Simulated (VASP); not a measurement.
# Mn in VASP: single point with PBE

Aim: the single point of Mn with PBE.

Program: VASP 6.6.1. These are calculated values, not measurements. Logs are shortened: lines on timing, memory, paths and dates and some standing lists are left out, and cuts for length are marked.

## Step 1: The slab as given

The cell holds a slab with vacuum, 1 atom: a = 3.048 Å, b = 3.048 Å, c = 14.000 Å, α = 90.00°, β = 90.00°, γ = 90.00°.

The cell was built by a generator and needn't be a form met in nature.

## Step 2: Single point, PBE, collinear spin, typed start

INCAR reads:

```
  PREC = Accurate
  ENCUT = 520
  EDIFF = 1E-7
  ISMEAR = -1
  SIGMA = 0.1
  LREAL = False
  LASPH = True
  NELM = 150
  ALGO = Normal
  ISIF = 2
  LWAVE = False
  LCHARG = True
  ISPIN = 2
  MAGMOM = 3.5
  LORBIT = 11
  LMAXMIX = 4
  GGA = PE
  LELF = True
  LVHAR = True
  NBANDS = 16
```

KPOINTS reads:

```
regular mesh
0
Gamma
  7 7 1
```

POSCAR reads:

```
Mn
1.0
    3.0480000000      0.0000000000      0.0000000000
    0.0000000000      3.0480000000      0.0000000000
    0.0000000000      0.0000000000     14.0000000000
Mn
1
Direct
    0.0000000000      0.0000000000      0.5000000000
```

Potentials or basis: VASP PAW PBE potentials, release 64 (Mn_pv).

Command:

```sh
$ cat potpaw_PBE.64/Mn_pv/POTCAR > POTCAR
$ mpirun -np 1 vasp_std > vasp.out
```

OUTCAR:

```text
PREC = Accurate
   ENCUT = 520
   EDIFF = 1E-7
   ISMEAR = -1
   LREAL = False
   LASPH = True
   NELM = 150
   ISIF = 2
   ISPIN = 2
   LORBIT = 11
   GGA = PE

 ion  position               nearest neighbor table
   1  0.000  0.000  0.500-

  LATTYP: Found a simple tetragonal cell.
 ALAT       =     3.0480000000
 C/A-ratio  =     4.5931758530

  Lattice vectors:

 A1 = (   3.0480000000,   0.0000000000,   0.0000000000)
 A2 = (   0.0000000000,   3.0480000000,   0.0000000000)
 A3 = (   0.0000000000,   0.0000000000,  14.0000000000)

Analysis of symmetry for initial positions (statically):
=====================================================================
 Subroutine PRICEL returns:
 Original cell was already a primitive cell.

 Routine SETGRP: Setting up the symmetry group for a
 simple tetragonal supercell.

 Subroutine GETGRP returns: Found 16 space group operations
 (whereof 16 operations were pure point group operations)
 out of a pool of 16 trial point group operations.

The static configuration has the point symmetry D_4h.

Analysis of symmetry for dynamics (positions and initial velocities):
=====================================================================
 Subroutine PRICEL returns:
 Original cell was already a primitive cell.

 Routine SETGRP: Setting up the symmetry group for a
 simple tetragonal supercell.

 Subroutine GETGRP returns: Found 16 space group operations
 (whereof 16 operations were pure point group operations)
 out of a pool of 16 trial point group operations.

The dynamic configuration has the point symmetry D_4h.

Analysis of structural, dynamic, and magnetic symmetry:
=====================================================================
 Subroutine PRICEL returns:
 Original cell was already a primitive cell.

 Routine SETGRP: Setting up the symmetry group for a
 simple tetragonal supercell.

 Subroutine GETGRP returns: Found 16 space group operations
 (whereof 16 operations were pure point group operations)
 out of a pool of 16 trial point group operations.

The overall configuration has the point symmetry D_4h.

 Subroutine INISYM returns: Found 16 space group operations
 (whereof 16 operations are pure point group operations),
 and found     1 'primitive' translations

----------------------------------------------------------------------------------------

                                     Primitive cell

  volume of cell :     130.0643

  direct lattice vectors                    reciprocal lattice vectors
     3.048000000  0.000000000  0.000000000     0.328083990  0.000000000  0.000000000
     0.000000000  3.048000000  0.000000000     0.000000000  0.328083990  0.000000000
     0.000000000  0.000000000 14.000000000     0.000000000  0.000000000  0.071428571

  length of vectors
     3.048000000  3.048000000 14.000000000     0.328083990  0.328083990  0.071428571

  position of ions in fractional coordinates (direct lattice)
     0.000000000  0.000000000  0.500000000

  ion indices of the primitive-cell ions
   primitive index   ion index
                 1           1

----------------------------------------------------------------------------------------

 KPOINTS: regular mesh

Automatic generation of k-mesh.
 Grid dimensions read from file:
 generate k-points for:    7    7    1

 Generating k-lattice:

  Cartesian coordinates                     Fractional coordinates (reciprocal lattice)
     0.046869141  0.000000000  0.000000000     0.142857143  0.000000000  0.000000000
     0.000000000  0.046869141  0.000000000     0.000000000  0.142857143  0.000000000
     0.000000000  0.000000000  0.071428571     0.000000000  0.000000000  1.000000000

  Length of vectors
     0.046869141  0.046869141  0.071428571

  Shift w.r.t. Gamma in fractional coordinates (k-lattice)
     0.000000000  0.000000000  0.000000000

 Subroutine IBZKPT returns following result:
 ===========================================

 Found     10 irreducible k-points:

 Following reciprocal coordinates:
            Coordinates               Weight
  0.000000  0.000000  0.000000      1.000000
  0.142857  0.000000  0.000000      4.000000
  0.285714  0.000000  0.000000      4.000000
  0.428571  0.000000  0.000000      4.000000
  0.142857  0.142857  0.000000      4.000000
  0.285714  0.142857  0.000000      8.000000
  0.428571  0.142857  0.000000      8.000000
  0.285714  0.285714  0.000000      4.000000
  0.428571  0.285714  0.000000      8.000000
  0.428571  0.428571  0.000000      4.000000
   k-points           NKPTS =     10   k-points in BZ     NKDIM =     10   number of bands    NBANDS=     16
   number of dos      NEDOS =    301   number of ions     NIONS =      1
   total plane-waves  NPLWV =  62208
   dimension x,y,z NGX =    24 NGY =   24 NGZ =  108
   dimension x,y,z NGXF=    48 NGYF=   48 NGZF=  216
   ions per type =               1
   NGX,Y,Z   is equivalent  to a cutoff of  13.09, 13.09, 12.82 a.u.
   NGXF,Y,Z  is equivalent  to a cutoff of  26.18, 26.18, 25.65 a.u.
 SYSTEM =  unknown system
   PREC   = accura    normal or accurate (medium, high low for compatibility)
   ISTART =      0    job   : 0-new  1-cont  2-samecut
   ICHARG =      2    charge: 1-file 2-atom 10-const
   ISPIN  =      2    spin polarized calculation?
   LNONCOLLINEAR =      F non collinear calculations
   LSORBIT =      F    spin-orbit coupling
   LASPH  =      T    aspherical Exc in radial PAW
   ENCUT  =  520.0 eV  38.22 Ry    6.18 a.u.   5.67  5.67 26.03*2*pi/ulx,y,z
   NELM   =    150;   NELMIN=  2; NELMDL= -5     # of ELM steps
   EDIFF  = 0.1E-06   stopping-criterion for ELM
   LREAL  =      F    real-space projection
   EDIFFG = 0.1E-05   stopping-criterion for IOM
   NSW    =      0    number of steps for IOM
   IBRION =     -1    ionic relax: 0-MD 1-quasi-New 2-CG
   NFREE  =      0    steps in history (QN), initial steepest desc. (CG)
   ISIF   =      2    stress and relaxation
   ISYM   =      2    0-nonsym 1-usesym 2-fastsym
   POTIM  = 0.5000    time-step for ionic-motion
   TEBEG  =    0.0;   TEEND  =   0.0 temperature during run
   PSTRESS=    0.0 pullay stress
   NELECT =      13.0000    total number of electrons
   NUPDOWN=      -1.0000    fix difference up-down
   EMIN   =  10.00;   EMAX   =-10.00  energy-range for DOS
   EFERMI =   0.00;   METHOD = LEGACY
   ISMEAR =    -1;   SIGMA  =   0.10  broadening in eV -4-tet -1-fermi 0-gaus
   EFERMI_NEDOS =   21; number of points for ismear=-14 and -15
   IALGO  =     38    algorithm
   IMIX   =      4    mixing-type and parameters
     AMIX     =   0.40;   BMIX     =  1.00
     AMIX_MAG =   1.60;   BMIX_MAG =  1.00
  volume/ion in A,a.u.               =     130.06       877.72
  Fermi-wavevector in a.u.,A,eV,Ry     =   0.759749  1.435717  7.853529  0.577218
  Thomas-Fermi vector in A             =   1.858613
   LORBIT       =     11    0 simple, 1 ext, 2 COOP (PROOUT), +10 PAW based schemes
   GGA     = PE    functional components
   LHFCALC =     F    Hartree Fock is set to
   AEXX    =    0.0000 exact exchange contribution
   IVDW    =     0    specifies the selected vdW correction
   LEPSILON=     F    determine dielectric tensor
   LRPA    =     F    only Hartree local field effects (RPA)
 spin polarized calculation
  energy-cutoff  :      520.00
  volume of cell :      130.06
 maximum number of plane-waves:      3524
 NGX is ok and might be reduce to    24
   NGX = 11   NGY = 11   NGZ = 53

 number of electron      13.0000005 magnetization       4.5898577

 Free energy of the ion-electron system (eV)
  ---------------------------------------------------
  ext. energy  EPLUGINS =         0.00000000
  ---------------------------------------------------
  free energy    TOTEN  =        -6.58985886 eV

  energy without entropy =       -6.53562806  energy(sigma->0) =       -6.56274346

 E-fermi :  -1.9016     XC(G=0):  -2.8499

 val. band max:       -1.9885950493   @ k =   0.1429   0.0000   0.0000
 cond. band min:      -1.8681118097   @ k =   0.1429   0.1429   0.0000
 fundamental gap:      0.1204832396
 Fermi energy:        -1.9015685887

 spin component 1

 k-point     1 :       0.0000    0.0000    0.0000
  band No.  band energies     occupation
      1     -52.9160      1.00000
      2     -52.3488      1.00000
      3     -52.3488      1.00000
      4      -6.6683      1.00000
      5      -5.3899      1.00000
      6      -5.2244      1.00000
[... 8 lines left out ...]
     15       6.0954      0.00000
     16       9.4307      0.00000
[... 153 lines left out ...]
 k-point    10 :       0.4286    0.4286    0.0000
  band No.  band energies     occupation
      1     -52.9096      1.00000
      2     -52.3842      1.00000
      3     -52.3842      1.00000
      4      -5.3305      1.00000
      5      -5.2342      1.00000
      6      -5.2140      1.00000
[... 8 lines left out ...]
     15       6.8379      0.00000
     16       7.3339      0.00000
 Fermi energy:        -1.9015685887

 spin component 2

 k-point     1 :       0.0000    0.0000    0.0000
  band No.  band energies     occupation
      1     -48.2729      1.00000
      2     -48.0538      1.00000
      3     -48.0538      1.00000
      4      -5.6355      1.00000
      5      -2.0895      0.86757
      6      -1.5709      0.03535
[... 8 lines left out ...]
     15       6.5328      0.00000
     16      10.6014      0.00000
[... 153 lines left out ...]
 k-point    10 :       0.4286    0.4286    0.0000
  band No.  band energies     occupation
      1     -48.2648      1.00000
      2     -48.0973      1.00000
      3     -48.0972      1.00000
      4      -2.4109      0.99390
      5      -1.3742      0.00510
      6      -1.3149      0.00282
[... 8 lines left out ...]
     15       7.2671      0.00000
     16       8.1214      0.00000

------------------------ aborting loop because EDIFF is reached ----------------------------------------

  FORCE on cell =-STRESS in cart. coord.  units (eV):
  Direction    XX          YY          ZZ          XY          YZ          ZX
  --------------------------------------------------------------------------------------
  -------------------------------------------------------------------------------------
  Total       -1.9356310     -1.9356310     -0.0069145      0.0000000      0.0000000      0.0000000
  in kB      -23.8437852    -23.8437852     -0.0851751      0.0000000      0.0000000      0.0000000
  external PRESSURE =     -15.9242485 kB  Pullay stress =       0.0000000 kB

 VOLUME and BASIS-vectors are now :
 -----------------------------------------------------------------------------
  energy-cutoff  :      520.00
  volume of cell :      130.06
      direct lattice vectors                 reciprocal lattice vectors
     3.048000000  0.000000000  0.000000000     0.328083990  0.000000000  0.000000000
     0.000000000  3.048000000  0.000000000     0.000000000  0.328083990  0.000000000
     0.000000000  0.000000000 14.000000000     0.000000000  0.000000000  0.071428571

 POSITION                                       TOTAL-FORCE (eV/Angst)
 -----------------------------------------------------------------------------------
      0.00000      0.00000      7.00000         0.000000      0.000000      0.000000
 -----------------------------------------------------------------------------------
    total drift:                                0.000000     -0.000000      0.000000

  FREE ENERGIE OF THE ION-ELECTRON SYSTEM (eV)
  ---------------------------------------------------
  free  energy   TOTEN  =        -6.5898588561 eV

  energy  without entropy=       -6.5356280617  energy(sigma->0) =       -6.56274346

 total charge

# of ion       s       p       d       tot
------------------------------------------
    1        0.328   6.061   4.890  11.279

 magnetization (x)

# of ion       s       p       d       tot
------------------------------------------
    1        0.046   0.022   4.116   4.184
```

Run time: 42 s. Hardware: 1 thread of Intel Xeon Platinum 8488C (Sapphire Rapids), shared host; peak memory 0.28 GiB.

Results:

* Free energy: -6.5899 eV
* Band gap on the k mesh: none (metal or under the smearing width)
* Net moment: 4.59 μB per cell
* Site moments: Mn +4.18 μB
* Valence electrons inside the program's atomic spheres: Mn 11.28
